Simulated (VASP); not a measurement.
Method: PBE GGA, VASP's PBE PAW potentials (set 64) (plane waves; VASP).

The input files of a VASP run:

**INCAR**
```
SYSTEM=Lu
PREC=Accurate; ENCUT=480; LREAL=F
LASPH=T
EDIFF=1E-7; NELM=100; ALGO=Normal
LMAXMIX=6
ISMEAR=1; SIGMA=0.1
GGA=PE
IBRION=2; NSW=30; ISIF=2
EDIFFG=-0.01
LWAVE=F; LCHARG=F
```

**KPOINTS**
```
Regular mesh
0
G
  12 12 6
```

**POSCAR**
```
Lu
1
    1.7566728257    -3.0426466741    -0.0263500924
    1.7566728257     3.0426466741    -0.0263500924
   -0.0822663553     0.0000000000     5.4844236884
Lu
2
Direct
  0.3333330000   0.6666670000   0.2500000000
  0.6666670000   0.3333330000   0.7500000000
```

POTCAR, in this order: Lu_3 (PBE.64 set). Program: vasp_std.

Question: Estimate the energy per atom (σ→0), band gap (on the k-mesh).

Answer: 
| Quantity | Value |
|---|---|
| energy per atom (σ→0) | -4.451 eV/atom |
| band gap (on the k-mesh) | none (metal, semimetal or under 0.01 eV) |

OSZICAR:
```
...
DAV:   7    -0.890282241280E+01   -0.72661E-02   -0.64537E-02 10164   0.562E+00    0.379E-01
DAV:   8    -0.890269820478E+01    0.12421E-03   -0.44872E-03 10425   0.946E-01    0.105E-01
DAV:   9    -0.890270853166E+01   -0.10327E-04   -0.20818E-04 10824   0.231E-01    0.302E-02
DAV:  10    -0.890270390902E+01    0.46226E-05   -0.22249E-05 10857   0.747E-02    0.336E-02
DAV:  11    -0.890270443400E+01   -0.52498E-06   -0.15302E-06 10530   0.177E-02    0.254E-03
DAV:  12    -0.890270461083E+01   -0.17683E-06   -0.62613E-08  6026   0.636E-03    0.130E-03
DAV:  13    -0.890270460337E+01    0.74683E-08   -0.22935E-08  5581   0.912E-03
   1 F= -.89027046E+01 E0= -.89029215E+01  d E =-.890270E+01
```

The compound is Lu in the hcp structure. This cell was strained or had an atom moved on purpose.
